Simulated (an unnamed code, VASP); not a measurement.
## Cross-check of BN between VASP and the unnamed code

One calculation is typed for both programs; each brings its own data sets. How far apart do they land? The cell is taken from a series of runs on this material, whose earlier steps may have relaxed, scaled, displaced or heated it; both programs get it as it stands.

Calculated with the unnamed code; plane waves, with VASP 6.6.1 beside it; r2SCAN.

### Step 1. Set-up

Symmetry: P6_3mc, No. 186, hexagonal system. The conventional cell has a = 2.550 Å, b = 2.550 Å, c = 16.657 Å, α = 90.00°, β = 90.00°, γ = 120.00°. Nearest to N lie 4 B at 1.56 Å. Nearest to B lie 4 N at 1.56 Å. Nearest to B lie 4 N at 1.56 Å. Farther neighbours and most contacts between anions are not listed.

As a file:

```
N B
1.0
     2.55000    0.00000    0.00000
    -1.27500    2.20836    0.00000
     0.00000    0.00000   16.65653
N B
8 8
Direct
  0.33333 0.66667 0.09375
  0.66667 0.33333 0.21875
  0.00000 0.00000 0.34375
  0.33333 0.66667 0.46875
  0.66667 0.33333 0.59375
  0.33333 0.66667 0.71875
  0.00000 0.00000 0.84375
  0.66667 0.33333 0.96875
  0.33333 0.66667 0.00000
  0.66667 0.33333 0.12500
  0.00000 0.00000 0.25000
  0.33333 0.66667 0.37500
  0.66667 0.33333 0.50000
  0.33333 0.66667 0.62500
  0.00000 0.00000 0.75000
  0.66667 0.33333 0.87500
```

### Step 2. VASP: relaxation of cell and atoms, r2SCAN

The relaxed volume is the usual yardstick between codes: in a stiff, nearly cubic crystal its relative difference is about their pressure difference at one cell divided by the bulk modulus.

Lines of VASP's logs that name or quote its potential files are left out.

INCAR

```
SYSTEM = BN
PREC = Accurate
ENCUT = 660
EDIFF = 1E-07
NELM = 120
ISMEAR = -1
SIGMA = 0.02
LREAL = .FALSE.
ALGO = Normal
METAGGA = R2SCAN
LASPH = .TRUE.
NBANDS = 48
LORBIT = 11
LWAVE = .FALSE.
LCHARG = .FALSE.
ISIF = 3
IBRION = 2
NSW = 80
EDIFFG = -0.005
GGA_COMPAT = .FALSE.
NELMIN = 4
EFERMI = MIDGAP
LMIXTAU = .TRUE.
KPAR = 4
```

POSCAR

```
BN
1.0
    2.5500000000      0.0000000000      0.0000000000
   -1.2750000000      2.2083647800      0.0000000000
    0.0000000000      0.0000000000     16.6565302500
N B
8 8
Direct
    0.3333333300      0.6666666700      0.0937500000
    0.6666666700      0.3333333300      0.2187500000
    0.0000000000      0.0000000000      0.3437500000
    0.3333333300      0.6666666700      0.4687500000
    0.6666666700      0.3333333300      0.5937500000
    0.3333333300      0.6666666700      0.7187500000
    0.0000000000      0.0000000000      0.8437500000
    0.6666666700      0.3333333300      0.9687500000
    0.3333333300      0.6666666700      0.0000000000
    0.6666666700      0.3333333300      0.1250000000
    0.0000000000      0.0000000000      0.2500000000
    0.3333333300      0.6666666700      0.3750000000
    0.6666666700      0.3333333300      0.5000000000
    0.3333333300      0.6666666700      0.6250000000
    0.0000000000      0.0000000000      0.7500000000
    0.6666666700      0.3333333300      0.8750000000
```

KPOINTS

```
Automatic mesh
0
Gamma
15 15 2
0 0 0
```

The projector-augmented-wave data sets are N and B (PBE family, release 64).

The run is started by

```console
> mpirun -np 4 vasp_std
```

Numbers of over 12 decimals in the logs are rounded to 6 here.

Log:

```text
[banner, memory and clock lines left out]
running    4 mpi-ranks, on    1 nodes
 distrk:  each k-point on    1 cores,    4 groups
 distr:  one band on    1 cores,    1 groups

 POSCAR found type information on POSCAR N B
 POSCAR found :  2 types and      16 ions
|                                                                             |
|               ----> ADVICE to this user running VASP <----                  |
|                                                                             |
|     You enforced a specific xc type in the INCAR file but a different       |
|     [... a line on the potential file left out ...]
|     I HOPE YOU KNOW WHAT YOU ARE DOING!                                     |
|                                                                             |

 LDA part: xc-table for (None), standard interpolation
 POSCAR, INCAR and KPOINTS ok, starting setup
 FFT: planning ... GRIDC
 FFT: planning ... GRID_SOFT
 FFT: planning ... GRID
 WAVECAR not read
 entering main loop
       N       E                     dE             d eps       ncg     rms          rms(c)
DAV:   1     0.296774847348E+03    0.29677E+03   -0.40336E+04  5184   0.164E+03
DAV:   2    -0.158243718305E+03   -0.45502E+03   -0.42955E+03  6456   0.392E+02
DAV:   3    -0.179067082972E+03   -0.20823E+02   -0.20674E+02  6864   0.844E+01
DAV:   4    -0.179335100032E+03   -0.26802E+00   -0.26722E+00  6856   0.972E+00
DAV:   5    -0.179339808405E+03   -0.47084E-02   -0.47029E-02  6640   0.118E+00    0.188E+01
DAV:   6    -0.165023822292E+03    0.14316E+02   -0.16035E+01  6424   0.179E+01    0.100E+01
DAV:   7    -0.160003154210E+03    0.50207E+01   -0.20350E+00  6288   0.864E+00    0.478E+00
DAV:   8    -0.163904762885E+03   -0.39016E+01   -0.13692E+00  5824   0.843E+00    0.361E+00
DAV:   9    -0.161061878171E+03    0.28429E+01   -0.42817E-01  6160   0.474E+00    0.950E-01
DAV:  10    -0.152180378045E+03    0.88815E+01   -0.87192E-01  5400   0.632E+00    0.374E-01
DAV:  11    -0.151046350680E+03    0.11340E+01   -0.17041E-01  5952   0.301E+00    0.325E-01
DAV:  12    -0.151861148726E+03   -0.81480E+00   -0.13495E-01  5704   0.238E+00    0.160E-01
DAV:  13    -0.153273705016E+03   -0.14126E+01   -0.31832E-01  5648   0.322E+00    0.309E-01
DAV:  14    -0.153323776056E+03   -0.50071E-01   -0.24435E-02  6488   0.102E+00    0.323E-01
[...]
DAV:  34    -0.153323498641E+03   -0.77018E-06   -0.72758E-08  3472   0.139E-03    0.147E-03
DAV:  35    -0.153323497945E+03    0.69631E-06   -0.15511E-07  3792   0.217E-03    0.625E-04
DAV:  36    -0.153323497811E+03    0.13425E-06   -0.48377E-08  3368   0.129E-03    0.197E-04
DAV:  37    -0.153323498133E+03   -0.32259E-06   -0.74486E-09  3352   0.676E-04    0.118E-04
DAV:  38    -0.153323497828E+03    0.30541E-06   -0.78544E-10  3288   0.181E-04    0.817E-05
DAV:  39    -0.153323498068E+03   -0.24060E-06   -0.27253E-10  3256   0.123E-04    0.680E-05
DAV:  40    -0.153323497844E+03    0.22479E-06   -0.11623E-10  3240   0.798E-05    0.528E-05
DAV:  41    -0.153323497901E+03   -0.57657E-07   -0.16112E-10  3216   0.668E-05
[...]
DAV:  10    -0.153333305389E+03   -0.17117E-04   -0.11140E-06  6032   0.731E-03    0.104E-03
DAV:  11    -0.153333310193E+03   -0.48033E-05   -0.15284E-06  5952   0.815E-03    0.618E-04
DAV:  12    -0.153333315475E+03   -0.52827E-05   -0.10080E-07  4128   0.239E-03    0.346E-04
DAV:  13    -0.153333312890E+03    0.25854E-05   -0.18425E-07  4184   0.305E-03    0.166E-04
DAV:  14    -0.153333315021E+03   -0.21309E-05   -0.34596E-08  3560   0.131E-03    0.124E-04
DAV:  15    -0.153333314645E+03    0.37572E-06   -0.35926E-09  3464   0.511E-04    0.967E-05
DAV:  16    -0.153333314361E+03    0.28440E-06   -0.11086E-09  3392   0.220E-04    0.409E-05
DAV:  17    -0.153333314502E+03   -0.14130E-06   -0.44769E-10  3384   0.168E-04    0.202E-05
DAV:  18    -0.153333314370E+03    0.13186E-06   -0.13671E-10  3376   0.740E-05    0.124E-05
DAV:  19    -0.153333314418E+03   -0.47853E-07   -0.32984E-11  3344   0.372E-05
   3 F= -.15333331E+03 E0= -.15333331E+03  d E =-.981652E-02
[...]
4 F= -.15333391E+03 E0= -.15333391E+03  d E =-.594781E-03
[...]
5 F= -.15333396E+03 E0= -.15333396E+03  d E =-.649416E-03
[...]
6 F= -.15333400E+03 E0= -.15333400E+03  d E =-.348815E-04
[...]
7 F= -.15333409E+03 E0= -.15333409E+03  d E =-.123690E-03
[...]
8 F= -.15333409E+03 E0= -.15333409E+03  d E =-.569228E-05
 trial-energy change:   -0.000006  1 .order   -0.000006   -0.000035    0.000023
 step:   0.4702(harm=  0.4702)  dis= 0.00021  next Energy=  -153.334098 (dE=-0.104E-04)
 bond charge predicted
       N       E                     dE             d eps       ncg     rms          rms(c)
DAV:   1    -0.153334098663E+03   -0.53677E-05   -0.32612E-04  5640   0.915E-02    0.808E-03
DAV:   2    -0.153334099397E+03   -0.73403E-06   -0.88386E-06  6912   0.162E-02    0.491E-03
DAV:   3    -0.153334096947E+03    0.24502E-05   -0.85456E-07  6864   0.653E-03    0.187E-03
DAV:   4    -0.153334099087E+03   -0.21404E-05   -0.41306E-07  6200   0.398E-03    0.815E-04
DAV:   5    -0.153334097471E+03    0.16166E-05   -0.86332E-08  3920   0.213E-03    0.526E-04
DAV:   6    -0.153334098861E+03   -0.13903E-05   -0.26709E-08  3592   0.123E-03    0.187E-04
DAV:   7    -0.153334097557E+03    0.13041E-05   -0.15562E-08  3432   0.937E-04    0.489E-05
DAV:   8    -0.153334098022E+03   -0.46521E-06   -0.30357E-09  3272   0.374E-04    0.362E-05
DAV:   9    -0.153334097907E+03    0.11522E-06   -0.46210E-10  3216   0.132E-04    0.224E-05
DAV:  10    -0.153334097946E+03   -0.39337E-07   -0.14730E-10  3112   0.744E-05
   9 F= -.15333410E+03 E0= -.15333410E+03  d E =-.104225E-04
 curvature:  -0.26 expect dE=-0.920E-06 dE for cont linesearch -0.127E-10
 trial: gam= 0.07306 g(F)=  0.240E-05 g(S)=  0.111E-05 ort = 0.490E-07 (trialstep = 0.721E+00)
 search vector abs. value=  0.379E-05
 reached required accuracy - stopping structural energy minimisation
```

From OUTCAR (step 2):

```text
ion  position               nearest neighbor table
   1  0.333  0.667  0.094-  10 1.56  10 1.56   9 1.56  10 1.56
   2  0.667  0.333  0.219-  11 1.56  10 1.56  11 1.56  11 1.56
   3  0.000  0.000  0.344-  12 1.56  11 1.56  12 1.56  12 1.56
   4  0.333  0.667  0.469-  13 1.56  13 1.56  12 1.56  13 1.56
   5  0.667  0.333  0.594-  14 1.56  14 1.56  13 1.56  14 1.56
   6  0.333  0.667  0.719-  15 1.56  14 1.56  15 1.56  15 1.56
   7  0.000  0.000  0.844-  16 1.56  15 1.56  16 1.56  16 1.56
   8  0.667  0.333  0.969-   9 1.56   9 1.56  16 1.56   9 1.56
   9  0.333  0.667  0.000-   8 1.56   8 1.56   1 1.56   8 1.56
  10  0.667  0.333  0.125-   1 1.56   1 1.56   2 1.56   1 1.56
  11  0.000  0.000  0.250-   2 1.56   3 1.56   2 1.56   2 1.56
  12  0.333  0.667  0.375-   3 1.56   4 1.56   3 1.56   3 1.56
  13  0.667  0.333  0.500-   4 1.56   4 1.56   5 1.56   4 1.56
  14  0.333  0.667  0.625-   5 1.56   5 1.56   6 1.56   5 1.56
  15  0.000  0.000  0.750-   6 1.56   7 1.56   6 1.56   6 1.56
  16  0.667  0.333  0.875-   7 1.56   8 1.56   7 1.56   7 1.56

  LATTYP: Found a hexagonal cell.
 ALAT       =     2.5500000000
 C/A-ratio  =     6.5319726471

 Subroutine GETGRP returns: Found 12 space group operations
 (whereof  6 operations were pure point group operations)

The static configuration has the point symmetry C_3v.
 The point group associated with its full space group is C_6v.

 Found     54 irreducible k-points:

   k-points           NKPTS =     54   k-points in BZ     NKDIM =     54   number of bands    NBANDS=     48

   dimension x,y,z NGX =    24 NGY =   24 NGZ =  140
   dimension x,y,z NGXF=    48 NGYF=   48 NGZF=  280

   ENCUT  =  660.0 eV  48.51 Ry    6.96 a.u.   5.34  5.34 34.89*2*pi/ulx,y,z

   NELECT =      64.0000    total number of electrons

 k-points in reciprocal lattice and weights: Automatic mesh
   0.00000000  0.00000000  0.00000000       0.002
   0.06666667 -0.00000000  0.00000000       0.013
   0.13333333  0.00000000  0.00000000       0.013
   0.20000000  0.00000000  0.00000000       0.013
   0.26666667  0.00000000  0.00000000       0.013
   0.33333333  0.00000000  0.00000000       0.013
   0.40000000 -0.00000000  0.00000000       0.013
   0.46666667  0.00000000  0.00000000       0.013
   0.06666667  0.06666667  0.00000000       0.013
[...]
0.33333333  0.26666667  0.50000000       0.027
   0.33333333  0.33333333  0.50000000       0.004

 average (electrostatic) potential at core
       1 -63.2248       2 -63.2632       3 -63.2714       4 -63.2979       5 -63.2248
       6 -63.2632       7 -63.2714       8 -63.2979       9 -25.9901      10 -25.9316
      11 -25.9502      12 -25.9621      13 -25.9901      14 -25.9316      15 -25.9502
      16 -25.9621

 E-fermi :  10.0491

 k-point     1 :       0.0000    0.0000    0.0000
  band No.  band energies     occupation
    ...
     28       6.9369      2.00000
     29       6.9369      2.00000
     30       7.2251      2.00000
     31       7.2934      2.00000
     32       7.2934      2.00000
     33      16.6884      0.00000
     34      16.6884      0.00000
     35      16.7906      0.00000
     36      17.1101      0.00000
     37      17.1101      0.00000
    ...

 k-point     2 :       0.0667   -0.0000    0.0000
  band No.  band energies     occupation
    ...
     28       6.7592      2.00000
     29       6.8236      2.00000
     30       6.9023      2.00000
     31       7.1287      2.00000
     32       7.2032      2.00000
     33      16.5295      0.00000
     34      16.8189      0.00000
     35      16.8627      0.00000
     36      16.8684      0.00000
     37      17.0406      0.00000
    ...

 k-point     3 :       0.1333    0.0000    0.0000
  band No.  band energies     occupation
    ...
     28       5.9499      2.00000
     29       6.4548      2.00000
     30       6.5026      2.00000
     31       6.8725      2.00000
     32       6.9359      2.00000
     33      15.9986      0.00000
     34      16.3054      0.00000
     35      16.4276      0.00000
     36      17.1334      0.00000
     37      17.2082      0.00000
    ...

  Total        0.0133913      0.0133913     -0.0032388      0.0000000     -0.0000000      0.0000000
  in kB        0.2272736      0.2272736     -0.0549678      0.0000000     -0.0000000      0.0000000
  external PRESSURE =       0.1331932 kB  Pullay stress =       0.0000000 kB

  energy-cutoff  :      660.00
  volume of cell :       94.40
      direct lattice vectors                 reciprocal lattice vectors
     2.552701070  0.000000000 -0.000000000     0.391741913  0.226172299  0.000000000
    -1.276350535  2.210703975  0.000000000    -0.000000000  0.452344598 -0.000000000
    -0.000000000 -0.000000000 16.728421395     0.000000000 -0.000000000  0.059778504

 POSITION                                       TOTAL-FORCE (eV/Angst)
 -----------------------------------------------------------------------------------
     -0.00000      1.47380      1.57369        -0.000000     -0.000000     -0.000343
      1.27635      0.73690      3.66187        -0.000000     -0.000000      0.002439
     -0.00000      0.00000      5.74869         0.000000      0.000000     -0.002470
     -0.00000      1.47380      7.83458         0.000000     -0.000000      0.000953
      1.27635      0.73690      9.93790        -0.000000      0.000000     -0.000343
     -0.00000      1.47380     12.02608         0.000000     -0.000000      0.002439
      0.00000      0.00000     14.11290        -0.000000     -0.000000     -0.002470
      1.27635      0.73690     16.19879        -0.000000     -0.000000      0.000953
     -0.00000      1.47380     16.72451        -0.000000      0.000000     -0.001911
      1.27635      0.73690      2.09767         0.000000     -0.000000      0.000340
     -0.00000      0.00000      4.18347        -0.000000      0.000000     -0.001449
     -0.00000      1.47380      6.26974         0.000000     -0.000000      0.002441
      1.27635      0.73690      8.36030         0.000000     -0.000000     -0.001911
     -0.00000      1.47380     10.46188        -0.000000      0.000000      0.000340
      0.00000      0.00000     12.54768         0.000000     -0.000000     -0.001449
      1.27635      0.73690     14.63395        -0.000000     -0.000000      0.002441
 -----------------------------------------------------------------------------------
    total drift:                               -0.000000     -0.000000      0.002745

  FREE ENERGIE OF THE ION-ELECTRON SYSTEM (eV)
  ---------------------------------------------------
  free  energy   TOTEN  =      -153.3340979463 eV

  energy  without entropy=     -153.3340979463  energy(sigma->0) =     -153.33409795

 reached required accuracy - stopping structural energy minimisation

 total charge
# of ion       s       p       d       tot
------------------------------------------
    1        1.225   2.783   0.000   4.008
    2        1.225   2.788   0.000   4.013
    3        1.225   2.788   0.000   4.013
    4        1.226   2.786   0.000   4.011
    5        1.225   2.783   0.000   4.008
    6        1.225   2.788   0.000   4.013
    7        1.225   2.788   0.000   4.013
    8        1.226   2.786   0.000   4.011
    9        0.679   1.332   0.000   2.011
   10        0.681   1.338   0.000   2.018
   11        0.681   1.341   0.000   2.023
   12        0.681   1.342   0.000   2.023
   13        0.679   1.332   0.000   2.011
   14        0.681   1.338   0.000   2.018
   15        0.681   1.341   0.000   2.023
   16        0.681   1.342   0.000   2.023
--------------------------------------------------
tot         15.245  32.995   0.000  48.240

[... 3 further parts left out ...]
```

(Part 1 of 2 ends here.)

[Lines on the potential files, build, host, timing and source positions are cut from VASP's logs without a mark.]

[Logs are printed without paths, hosts, clocks, repeated set-up lines and the standing remarks that a program may print on its own settings, such as how far it seeks lower states.]

[Hosts, paths, dates, database ids (printed as entryN), source tags and the programs' standing remarks are cut or masked in the printed files.]

[VASP runs that did not converge can be left out without a line of their own.]
